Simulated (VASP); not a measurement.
CdS (space group Fm-3m): the band gap from VASP (plane waves, PAW) at several levels of theory. Gaps are without spin-orbit coupling. Each level names its cell: its own relaxed one, PBE's, or the starting one. A gap is the smallest over the k-mesh and a band path; hybrids may have named points in place of the path, and GW has the mesh alone.

```
level              band gap (eV)
-----------------  -------------
PBEsol (own cell)           0.12
r2SCAN (own cell)           0.73
```

The cell of the PBEsol (own cell) run:

```xyz
2
Lattice="0.0000 2.6986 2.6986 2.6986 0.0000 2.6986 2.6986 2.6986 0.0000" Properties=species:S:1:pos:R:3 pbc="T T T"
Cd     0.0000     2.6986     2.6986
S      2.6986     2.6986     2.6986
```

Only levels that ran to the end are used. Left out are those held back, those with too coarse a band path, GW runs whose mesh misses a band edge, hybrids' fits of cells that aren't cubic and levels without matching references; a question may draw on a part of the rest.

The structure comes from a computed database's CdS entry (Fm-3m); how it stands against other phases isn't given here.
